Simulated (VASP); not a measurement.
# SrSi (Cmcm) in VASP: single point with PBEsol

Aim: the single point of SrSi with PBEsol.

Everything below comes from runs of VASP 6.6.1. Logs are shortened: lines on timing, memory, paths and dates and some standing lists are left out, and cuts for length are marked.

## 1. The cell of the first run

The structure is orthorhombic, space group Cmcm (No. 63). The conventional cell has a = 4.757 Å, b = 11.219 Å, c = 4.008 Å, α = 90.00°, β = 90.00°, γ = 90.00°. Sr (site symmetry m2m) has 7 Si at 3.22 to 3.33 Å and 8 Sr at 3.71 to 4.01 Å within 4.2 Å. Within 3.4 Å of Si (site symmetry m2m) lie 2 Si at 2.47 Å and 7 Sr at 3.22 to 3.33 Å.

## 2. Single point, PBEsol

The input, INCAR:

```
SYSTEM = SrSi
  PREC = Accurate
  ENCUT = 520
  EDIFF = 1E-6
  ISMEAR = 0
  SIGMA = 0.05
  LREAL = .FALSE.
  LASPH = .TRUE.
  NELM = 100
  ALGO = Normal
  ISIF = 2
  LWAVE = .FALSE.
  LCHARG = .TRUE.
  GGA = PS
  LELF = .TRUE.
  LVHAR = .TRUE.
  NBANDS = 22
```

The input, KPOINTS:

```
Automatic mesh
0
G
  8 8 8
  0 0 0
```

The input, POSCAR:

```
SrSi
1.0
    2.3782534304     -5.6093400913      0.0000000000
    2.3782534304      5.6093400913      0.0000000000
    0.0000000000      0.0000000000      4.0078356971
Sr Si
2 2
Direct
    0.8607624823      0.1392375177      0.2500000000
    0.1392375177      0.8607624823      0.7500000000
    0.5641637700      0.4358362300      0.2500000000
    0.4358362300      0.5641637700      0.7500000000
```

Potentials or basis: VASP PAW PBE potentials, release 64 (Sr_sv, Si).

Started as:

```sh
> cat potpaw_PBE.64/Sr_sv/POTCAR potpaw_PBE.64/Si/POTCAR > POTCAR
> mpirun -np 1 vasp_std > vasp.out
```

OUTCAR:

```text
SYSTEM = SrSi
   PREC = Accurate
   ENCUT = 520
   EDIFF = 1E-6
   ISMEAR = 0
   LREAL = .FALSE.
   LASPH = .TRUE.
   NELM = 100
   ISIF = 2
   GGA = PS

 ion  position               nearest neighbor table
   1  0.861  0.139  0.250-   4 3.22   4 3.22   4 3.22   4 3.22   3 3.30   3 3.30   3 3.33   2 3.71
                             2 3.71   2 3.98   2 3.98   2 3.98   2 3.98
   2  0.139  0.861  0.750-   3 3.22   3 3.22   3 3.22   3 3.22   4 3.30   4 3.30   4 3.33   1 3.71
                             1 3.71   1 3.98   1 3.98   1 3.98   1 3.98
   3  0.564  0.436  0.250-   4 2.47   4 2.47   2 3.22   2 3.22   2 3.22   2 3.22   1 3.30   1 3.30
                             1 3.33
   4  0.436  0.564  0.750-   3 2.47   3 2.47   1 3.22   1 3.22   1 3.22   1 3.22   2 3.30   2 3.30
                             2 3.33

  LATTYP: Found a base centered orthorhombic cell.
 ALAT       =     4.7565068608
 B/A-ratio  =     2.3585964471
 C/A-ratio  =     0.8426006341

  Lattice vectors:

 A1 = (   2.3782534304,  -5.6093400913,   0.0000000000)
 A2 = (   2.3782534304,   5.6093400913,   0.0000000000)
 A3 = (   0.0000000000,   0.0000000000,   4.0078356971)

Analysis of symmetry for initial positions (statically):
=====================================================================
 Subroutine PRICEL returns:
 Original cell was already a primitive cell.

 Routine SETGRP: Setting up the symmetry group for a
 base centered orthorhombic supercell.

 Subroutine GETGRP returns: Found  8 space group operations
 (whereof  4 operations were pure point group operations)
 out of a pool of  8 trial point group operations.

The static configuration has the point symmetry C_2h.
 The point group associated with its full space group is D_2h.

Analysis of symmetry for dynamics (positions and initial velocities):
=====================================================================
 Subroutine PRICEL returns:
 Original cell was already a primitive cell.

 Routine SETGRP: Setting up the symmetry group for a
 base centered orthorhombic supercell.

 Subroutine GETGRP returns: Found  8 space group operations
 (whereof  4 operations were pure point group operations)
 out of a pool of  8 trial point group operations.

The dynamic configuration has the point symmetry C_2h.
 The point group associated with its full space group is D_2h.

 Subroutine INISYM returns: Found  8 space group operations
 (whereof  4 operations are pure point group operations),
 and found     1 'primitive' translations

----------------------------------------------------------------------------------------

                                     Primitive cell

  volume of cell :     106.9325

  direct lattice vectors                    reciprocal lattice vectors
     2.378253430 -5.609340091  0.000000000     0.210238318 -0.089137045  0.000000000
     2.378253430  5.609340091  0.000000000     0.210238318  0.089137045  0.000000000
     0.000000000  0.000000000  4.007835697     0.000000000  0.000000000  0.249511226

  length of vectors
     6.092682959  6.092682959  4.007835697     0.228354030  0.228354030  0.249511226

  position of ions in fractional coordinates (direct lattice)
     0.860762482  0.139237518  0.250000000
     0.139237518  0.860762482  0.750000000
     0.564163770  0.435836230  0.250000000
     0.435836230  0.564163770  0.750000000

  ion indices of the primitive-cell ions
   primitive index   ion index
                 1           1
                 2           2
                 3           3
                 4           4

----------------------------------------------------------------------------------------

 KPOINTS: Automatic mesh

Automatic generation of k-mesh.
 Grid dimensions read from file:
 generate k-points for:    8    8    8

 Generating k-lattice:

  Cartesian coordinates                     Fractional coordinates (reciprocal lattice)
     0.026279790 -0.011142131  0.000000000     0.125000000  0.000000000  0.000000000
     0.026279790  0.011142131  0.000000000     0.000000000  0.125000000  0.000000000
     0.000000000  0.000000000  0.031188903     0.000000000  0.000000000  0.125000000

  Length of vectors
     0.028544254  0.028544254  0.031188903

  Shift w.r.t. Gamma in fractional coordinates (k-lattice)
     0.000000000  0.000000000  0.000000000

 Subroutine IBZKPT returns following result:
 ===========================================

 Found    105 irreducible k-points:

 Following reciprocal coordinates:
            Coordinates               Weight
  0.000000  0.000000  0.000000      1.000000
  0.125000  0.000000  0.000000      4.000000
  0.250000  0.000000  0.000000      4.000000
  0.375000 -0.000000  0.000000      4.000000
  0.500000  0.000000  0.000000      2.000000
  0.125000  0.125000  0.000000      2.000000
[... 16 lines left out ...]
  0.125000  0.000000  0.125000      8.000000
  0.250000  0.000000  0.125000      8.000000
 [... further k-points ...]
   k-points           NKPTS =    105   k-points in BZ     NKDIM =    105   number of bands    NBANDS=     22
   number of dos      NEDOS =    301   number of ions     NIONS =      4
   total plane-waves  NPLWV =  69120
   dimension x,y,z NGX =    48 NGY =   48 NGZ =   30
   dimension x,y,z NGXF=    96 NGYF=   96 NGZF=   60
   ions per type =               2   2
   NGX,Y,Z   is equivalent  to a cutoff of  13.10, 13.10, 12.44 a.u.
   NGXF,Y,Z  is equivalent  to a cutoff of  26.19, 26.19, 24.89 a.u.
 SYSTEM =  SrSi
   PREC   = accura    normal or accurate (medium, high low for compatibility)
   ISTART =      0    job   : 0-new  1-cont  2-samecut
   ICHARG =      2    charge: 1-file 2-atom 10-const
   ISPIN  =      1    spin polarized calculation?
   LNONCOLLINEAR =      F non collinear calculations
   LSORBIT =      F    spin-orbit coupling
   LASPH  =      T    aspherical Exc in radial PAW
   ENCUT  =  520.0 eV  38.22 Ry    6.18 a.u.  11.33 11.33  7.45*2*pi/ulx,y,z
   NELM   =    100;   NELMIN=  2; NELMDL= -5     # of ELM steps
   EDIFF  = 0.1E-05   stopping-criterion for ELM
   LREAL  =      F    real-space projection
   EDIFFG = 0.1E-04   stopping-criterion for IOM
   NSW    =      0    number of steps for IOM
   IBRION =     -1    ionic relax: 0-MD 1-quasi-New 2-CG
   NFREE  =      0    steps in history (QN), initial steepest desc. (CG)
   ISIF   =      2    stress and relaxation
   ISYM   =      2    0-nonsym 1-usesym 2-fastsym
   POTIM  = 0.5000    time-step for ionic-motion
   TEBEG  =    0.0;   TEEND  =   0.0 temperature during run
   PSTRESS=    0.0 pullay stress
   NELECT =      28.0000    total number of electrons
   NUPDOWN=      -1.0000    fix difference up-down
   EMIN   =  10.00;   EMAX   =-10.00  energy-range for DOS
   EFERMI =   0.00;   METHOD = LEGACY
   ISMEAR =     0;   SIGMA  =   0.05  broadening in eV -4-tet -1-fermi 0-gaus
   EFERMI_NEDOS =   21; number of points for ismear=-14 and -15
   IALGO  =     38    algorithm
   IMIX   =      4    mixing-type and parameters
     AMIX     =   0.40;   BMIX     =  1.00
     AMIX_MAG =   1.60;   BMIX_MAG =  1.00
  volume/ion in A,a.u.               =      26.73       180.40
  Fermi-wavevector in a.u.,A,eV,Ry     =   1.047348  1.979200 14.924738  1.096937
  Thomas-Fermi vector in A             =   2.182224
   LORBIT       =      0    0 simple, 1 ext, 2 COOP (PROOUT), +10 PAW based schemes
   GGA     = PS    functional components
   LHFCALC =     F    Hartree Fock is set to
   AEXX    =    0.0000 exact exchange contribution
   IVDW    =     0    specifies the selected vdW correction
   LEPSILON=     F    determine dielectric tensor
   LRPA    =     F    only Hartree local field effects (RPA)
 non-spin polarized calculation
 Gauss-broadening in eV      SIGMA  =   0.05
  energy-cutoff  :      520.00
  volume of cell :      106.93
 maximum number of plane-waves:      2919
 NGX is ok and might be reduce to    48
   NGX = 23   NGY = 23   NGZ = 15

 number of electron      28.0000000 magnetization

 Free energy of the ion-electron system (eV)
  ---------------------------------------------------
  ext. energy  EPLUGINS =         0.00000000
  ---------------------------------------------------
  free energy    TOTEN  =       -17.23356619 eV

  energy without entropy =      -17.23207537  energy(sigma->0) =      -17.23282078

 E-fermi :   4.2768     XC(G=0):  -9.3065

 val. band max:        4.2522712989   @ k =  -0.3750   0.3750   0.1250
 cond. band min:       4.3006738562   @ k =  -0.2500   0.2500   0.3750
 fundamental gap:      0.0484025573
 Fermi energy:         4.2767861951

 k-point     1 :       0.0000    0.0000    0.0000
  band No.  band energies     occupation
      1     -31.0652      2.00000
      2     -31.0074      2.00000
      3     -13.4093      2.00000
      4     -13.1807      2.00000
      5     -13.1147      2.00000
      6     -13.0911      2.00000
[... 14 lines left out ...]
     21       8.2851      0.00000
     22       8.3993      0.00000

 k-point     2 :       0.1250    0.0000    0.0000
  band No.  band energies     occupation
      1     -31.0634      2.00000
      2     -31.0087      2.00000
      3     -13.4028      2.00000
      4     -13.1977      2.00000
      5     -13.1251      2.00000
      6     -13.0856      2.00000
[... 14 lines left out ...]
     21       8.3677      0.00000
     22       8.5689      0.00000

 k-point     3 :       0.2500    0.0000    0.0000
  band No.  band energies     occupation
      1     -31.0587      2.00000
      2     -31.0124      2.00000
      3     -13.3902      2.00000
      4     -13.2445      2.00000
      5     -13.1372      2.00000
      6     -13.0711      2.00000
[... 14 lines left out ...]
     21       8.2300      0.00000
     22       8.9709      0.00000
[... 476 lines left out ...]
 k-point    23 :       0.1250    0.0000    0.1250
  band No.  band energies     occupation
      1     -31.0595      2.00000
      2     -31.0090      2.00000
      3     -13.3845      2.00000
      4     -13.1922      2.00000
      5     -13.1251      2.00000
      6     -13.1119      2.00000
[... 14 lines left out ...]
     21       8.3735      0.00000
     22       8.5585      0.00000

 k-point    24 :       0.2500    0.0000    0.1250
  band No.  band energies     occupation
      1     -31.0551      2.00000
      2     -31.0123      2.00000
      3     -13.3737      2.00000
      4     -13.2396      2.00000
      5     -13.1428      2.00000
      6     -13.0939      2.00000
[... 14 lines left out ...]
     21       8.4423      0.00000
     22       9.0009      0.00000

 [... further k-points ...]
[... 5 lines left out ...]
  --------------------------------------------------------------------------------------
  -------------------------------------------------------------------------------------
  Total        0.1149920      0.0855153      0.0835418      0.0000000     -0.0000000      0.0000000
  in kB        1.7229326      1.2812820      1.2517120      0.0000000     -0.0000000      0.0000000
  external PRESSURE =       1.4186422 kB  Pullay stress =       0.0000000 kB

 VOLUME and BASIS-vectors are now :
 -----------------------------------------------------------------------------
  energy-cutoff  :      520.00
  volume of cell :      106.93
      direct lattice vectors                 reciprocal lattice vectors
     2.378253430 -5.609340091  0.000000000     0.210238318 -0.089137045  0.000000000
     2.378253430  5.609340091  0.000000000     0.210238318  0.089137045  0.000000000
     0.000000000  0.000000000  4.007835697     0.000000000  0.000000000  0.249511226

 POSITION                                       TOTAL-FORCE (eV/Angst)
 -----------------------------------------------------------------------------------
      2.37825     -4.04728      1.00196         0.000000      0.010695      0.000000
      2.37825      4.04728      3.00588         0.000000     -0.010695     -0.000000
      2.37825     -0.71983      1.00196         0.000000      0.002494      0.000000
      2.37825      0.71983      3.00588         0.000000     -0.002494      0.000000
 -----------------------------------------------------------------------------------
    total drift:                               -0.000000     -0.000000      0.000000

  FREE ENERGIE OF THE ION-ELECTRON SYSTEM (eV)
  ---------------------------------------------------
  free  energy   TOTEN  =       -17.2335661894 eV

  energy  without entropy=      -17.2320753745  energy(sigma->0) =      -17.23282078
```

Wall time 3.9 min (1 thread of Intel Xeon Platinum 8488C (Sapphire Rapids), shared host); peak memory 0.39 GiB.

What came out:

```yaml
Free_energy: -17.2336 eV
Pressure: 0.1 GPa
Largest_force: 0.011 eV/Å
Band_gap_on_the_k_mesh: zero (bands 14 and 15 overlap by 0.72 eV)
```

Forces on the atoms (eV/Å):
```
Sr   0.000  0.011  0.000
Sr   0.000 -0.011  0.000
Si   0.000  0.002  0.000
Si   0.000 -0.002  0.000
```

Levels at points of the mesh, in eV from the Fermi level:
```csv
k point,band 11,band 12,band 13,band 14,band 15,band 16,band 17,band 18
"(0.00, 0.00, 0.00)",-2.23,-2.17,-1.80,-0.48,1.07,1.15,2.67,3.03
"(0.50, 0.00, 0.00)",-3.54,-2.11,-1.86,-0.79,0.97,1.50,1.73,3.30
"(0.50, 0.50, 0.00)",-2.02,-1.88,-1.03,-0.19,-0.19,2.05,2.08,2.12
"(0.00, 0.00, 0.50)",-2.38,-2.38,-1.49,-1.49,-0.04,-0.04,2.89,2.89
"(0.50, 0.00, 0.50)",-2.53,-2.53,-1.57,-1.57,0.51,0.51,3.65,3.65
"(0.50, 0.50, 0.50)",-3.03,-3.03,-1.17,-1.17,1.12,1.12,2.22,2.22
```

Caveat: the PAW data sets were made with another functional, which shifts forces and pressure a little.

The gap in the log of VASP goes by the Fermi energy; the results here count the filled bands.